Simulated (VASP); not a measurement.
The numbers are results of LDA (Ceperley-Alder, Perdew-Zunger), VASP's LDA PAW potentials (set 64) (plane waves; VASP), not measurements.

Gaps are without spin-orbit coupling.

Problem. Order these relaxed crystals by band gap, smallest first: MgF2, P4_2/mnm (136); TiPN3, Amm2 (38); Li3BrO, Pm-3m (221); MgZnS2, P-4m2 (115).

Solution. TiPN3, Amm2 (38) (0.50 eV), MgZnS2, P-4m2 (115) (2.62 eV), Li3BrO, Pm-3m (221) (4.29 eV), MgF2, P4_2/mnm (136) (7.16 eV)
